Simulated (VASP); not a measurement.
```xyz
3
Lattice="-1.6145 1.6145 3.9345 1.6145 -1.6145 3.9345 1.6145 1.6145 -3.9345" Properties=species:S:1:pos:R:3 pbc="T T T"
Si     0.0000     0.0000     5.2375
Si     0.0000     0.0000     2.6314
W      0.0000     0.0000     0.0000
```

These are PBE GGA, VASP's PBE PAW potentials (set 64) (plane waves; VASP 6.6.1) values and carry that method's errors. Numerical set-up: 480 eV cut-off, 12×12×12 Γ-centred mesh, first-order Methfessel-Paxton smearing of 0.10 eV, potentials Si W_sv.

Unless said otherwise, spin-orbit coupling is left out, though it shifts the bands of the heavy elements here.

Each row applies one change to this cell, which was relaxed at other settings and keeps the small stress of the first row; at a fixed cut-off the stress holds a Pulay part, so it need not integrate to ΔE exactly. Stress is in GPa, positive when the cell is compressed.

```csv
change,ΔE (meV/atom),σxx,σyy,σzz,"largest shear component, with its sign (GPa)",largest force (eV/Å)
none,0.0,0.01,0.01,0.06,0.00,0.001
uniaxial strain of -3.0 % along z,22.6,3.13,3.13,18.26,0.00,0.061
isotropic strain of +1.0 %,8.0,-5.93,-5.93,-6.65,0.00,0.073
atom 3 (W) moved by -0.075 Å along x,___,___,___,___,___,___
atom 1 (Si) moved by -0.025 Å along z,1.4,0.27,0.27,0.40,0.00,0.335
isotropic strain of -4.0 % with the ions relaxed,155.7,33.42,33.42,38.72,0.00,0.000
atom 3 (W) moved by -0.200 Å along y,___,___,___,___,___,___
biaxial strain of -3.0 % in the yz plane with the ions relaxed,47.8,7.57,17.76,22.20,0.00,0.000
atom 2 (Si) moved by -0.025 Å along z,1.4,-0.19,-0.19,-0.14,0.00,0.336
```

**Question.** What belongs in the gaps?

**Answer.** 
- atom 3 (W) moved by -0.200 Å along y, ΔE (meV/atom): 67.7
- atom 3 (W) moved by -0.200 Å along y, σxx: 4.56
- atom 3 (W) moved by -0.200 Å along y, σyy: 2.33
- atom 3 (W) moved by -0.200 Å along y, σzz: 2.11
- atom 3 (W) moved by -0.200 Å along y, largest shear component, with its sign (GPa): 0.00
- atom 3 (W) moved by -0.200 Å along y, largest force (eV/Å): 2.036
- atom 3 (W) moved by -0.075 Å along x, ΔE (meV/atom): 9.5
- atom 3 (W) moved by -0.075 Å along x, σxx: 0.34
- atom 3 (W) moved by -0.075 Å along x, σyy: 0.64
- atom 3 (W) moved by -0.075 Å along x, σzz: 0.35
- atom 3 (W) moved by -0.075 Å along x, largest shear component, with its sign (GPa): 0.00
- atom 3 (W) moved by -0.075 Å along x, largest force (eV/Å): 0.758

Failed runs are left out, and for metals the shear rows, which the mesh's noise covers.

The compound is WSi2 in the MoSi2 type structure.
